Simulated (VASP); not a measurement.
Computed with PBEsol GGA, VASP's PBE PAW potentials (set 64) (plane waves; VASP 6.6.1).

VASP ran on this input.

**INCAR**
```
ALGO  =  Normal
EDIFF  =  1E-7
ENCUT  =  520
GGA  =  PS
ISIF  =  2
ISMEAR  =  -5
LASPH  =  .TRUE.
LCHARG  =  .TRUE.
LMAXMIX  =  4
LORBIT  =  11
LREAL  =  .FALSE.
LWAVE  =  .FALSE.
NEDOS  =  601
NELM  =  100
PREC  =  Accurate
SYSTEM  =  SnO
```

**KPOINTS**
```
Automatic mesh
0
Gamma
 7 7 5
```

POSCAR:
```
SnO
1
    3.8086401746     0.0000000000     0.0000000000
    0.0000000000     3.8086401746     0.0000000000
    0.0000000000     0.0000000000     4.7288495295
Sn O
2 2
Direct
  0.5000000000   0.0000000000   0.7559990603
  0.0000000000   0.5000000000   0.2440009397
  0.5000000000   0.5000000000   0.0000000000
  0.0000000000   0.0000000000   0.0000000000
```

POTCAR, in this order: Sn_d O (PBE.64 set). Program: vasp_std.

What VASP printed:

OSZICAR:
```
       N       E                     dE             d eps       ncg     rms          rms(c)
DAV:   1     0.392624809389E+03    0.39262E+03   -0.20602E+04  1464   0.255E+03
DAV:   2     0.265305863408E+02   -0.36609E+03   -0.36060E+03  1552   0.569E+02
DAV:   3    -0.255325873721E+02   -0.52063E+02   -0.51720E+02  1744   0.191E+02
DAV:   4    -0.273796773699E+02   -0.18471E+01   -0.18456E+01  1616   0.408E+01
DAV:   5    -0.274343141938E+02   -0.54637E-01   -0.54629E-01  1960   0.700E+00    0.108E+01
DAV:   6    -0.242758873167E+02    0.31584E+01   -0.21524E+01  2456   0.504E+01    0.461E+00
DAV:   7    -0.242472289108E+02    0.28658E-01   -0.19853E+00  1672   0.919E+00    0.248E+00
DAV:   8    -0.242370057507E+02    0.10223E-01   -0.55459E-01  2160   0.527E+00    0.102E+00
DAV:   9    -0.242130618724E+02    0.23944E-01   -0.16473E-01  2216   0.404E+00    0.235E-01
DAV:  10    -0.242149177100E+02   -0.18558E-02   -0.17173E-02  2096   0.125E+00    0.187E-01
DAV:  11    -0.242140791610E+02    0.83855E-03   -0.51017E-03  2256   0.704E-01    0.250E-02
DAV:  12    -0.242141388698E+02   -0.59709E-04   -0.56743E-04  1520   0.151E-01    0.366E-02
DAV:  13    -0.242141279867E+02    0.10883E-04   -0.59755E-05  2296   0.768E-02    0.480E-03
DAV:  14    -0.242141282266E+02   -0.23995E-06   -0.35318E-06  1584   0.152E-02    0.397E-03
DAV:  15    -0.242141285246E+02   -0.29794E-06   -0.92929E-07  1816   0.691E-03    0.818E-04
DAV:  16    -0.242141285752E+02   -0.50590E-07   -0.10455E-07   960   0.274E-03
   1 F= -.24214129E+02 E0= -.24214129E+02  d E =0.000000E+00
```

OUTCAR:
```
------------------------ aborting loop because EDIFF is reached ----------------------------------------
  FORCE on cell =-STRESS in cart. coord.  units (eV):
  Direction    XX          YY          ZZ          XY          YZ          ZX
  --------------------------------------------------------------------------------------
  Total        0.0146062      0.0146062      0.0385367      0.0000000      0.0000000      0.0000000
  in kB        0.3411553      0.3411553      0.9000974      0.0000000      0.0000000      0.0000000
  external PRESSURE =       0.5274693 kB  Pullay stress =       0.0000000 kB
  volume of cell :       68.60
      direct lattice vectors                 reciprocal lattice vectors
     3.808640175  0.000000000  0.000000000     0.262560902  0.000000000  0.000000000
     0.000000000  3.808640175  0.000000000     0.000000000  0.262560902  0.000000000
     0.000000000  0.000000000  4.728849529     0.000000000  0.000000000  0.211467925
 POSITION                                       TOTAL-FORCE (eV/Angst)
 -----------------------------------------------------------------------------------
      1.90432      0.00000      3.57501         0.000000     -0.000000      0.000416
      0.00000      1.90432      1.15384         0.000000      0.000000     -0.000416
      1.90432      1.90432      0.00000         0.000000     -0.000000      0.000000
      0.00000      0.00000      0.00000        -0.000000      0.000000      0.000000
 -----------------------------------------------------------------------------------
    total drift:                                0.000000      0.000000      0.000000
  FREE ENERGIE OF THE ION-ELECTRON SYSTEM (eV)
  ---------------------------------------------------
  free  energy   TOTEN  =       -24.2141285752 eV

  energy  without entropy=      -24.2141285752  energy(sigma->0) =      -24.21412858

 total charge

# of ion       s       p       d       tot
------------------------------------------
    1        1.247   0.805  10.082  12.133
    2        1.247   0.805  10.082  12.133
    3        1.572   3.417   0.000   4.989
    4        1.572   3.417   0.000   4.989
--------------------------------------------------
tot          5.638   8.443  20.164  34.244
```
(Selected blocks of OUTCAR.)

File OUTCAR:
```
 val. band max:        7.2306683514   @ k =   0.0000   0.0000   0.0000

 cond. band min:       7.3591043561   @ k =   0.4286   0.4286   0.0000


 Fermi energy:         7.2753802513

 k-point     1 :       0.0000    0.0000    0.0000
  band No.  band energies     occupation
      1     -14.6748      2.00000
      2     -14.2386      2.00000
      3     -14.2386      2.00000
      4     -14.2267      2.00000
      5     -14.1877      2.00000
      6     -14.1843      2.00000
      7     -14.1249      2.00000
      8     -14.1241      2.00000
      9     -14.1009      2.00000
     10     -14.1009      2.00000
     11     -12.9289      2.00000
     12     -10.2130      2.00000
     13      -0.3822      2.00000
     14       0.3749      2.00000
     15       0.9196      2.00000
     16       0.9196      2.00000
     17       3.7670      2.00000
     18       4.0709      2.00000
     19       4.0709      2.00000
     20       7.2307      2.00000
     21       9.3828      0.00000
     22      11.7610      0.00000
     23      11.7610      0.00000
     24      11.8316      0.00000

 k-point     2 :       0.1429    0.0000    0.0000
  band No.  band energies     occupation
      1     -14.6634      2.00000
      2     -14.2345      2.00000
      3     -14.2325      2.00000
      4     -14.2324      2.00000
      5     -14.1887      2.00000
      6     -14.1886      2.00000
      7     -14.1763      2.00000
      8     -14.1294      2.00000
      9     -14.1064      2.00000
     10     -14.1017      2.00000
     11     -12.7480      2.00000
     12     -10.3180      2.00000
     13      -0.4882      2.00000
     14       0.4163      2.00000
     15       1.0451      2.00000
     16       1.0553      2.00000
     17       3.4656      2.00000
     18       3.8865      2.00000
     19       3.8915      2.00000
     20       7.2096      2.00000
     21       9.9619      0.00000
     22      10.4880      0.00000
     23      11.8922      0.00000
     24      12.2837      0.00000
...
```

Without a dispersion term in the relaxation, distances and binding between the weakly bound layers, chains or molecules are unreliable, and so is what depends on them. Unless said otherwise, spin-orbit coupling is left out, though it shifts the bands of the heavy elements here.

The compound is SnO in the litharge structure. It was relaxed first. The band edges are those on the 7 × 7 × 5 mesh, which misses the M point (0.5, 0.5, 0), where the conduction band has its minimum. The gap between them is therefore too wide, and a band structure through M may show it closed.
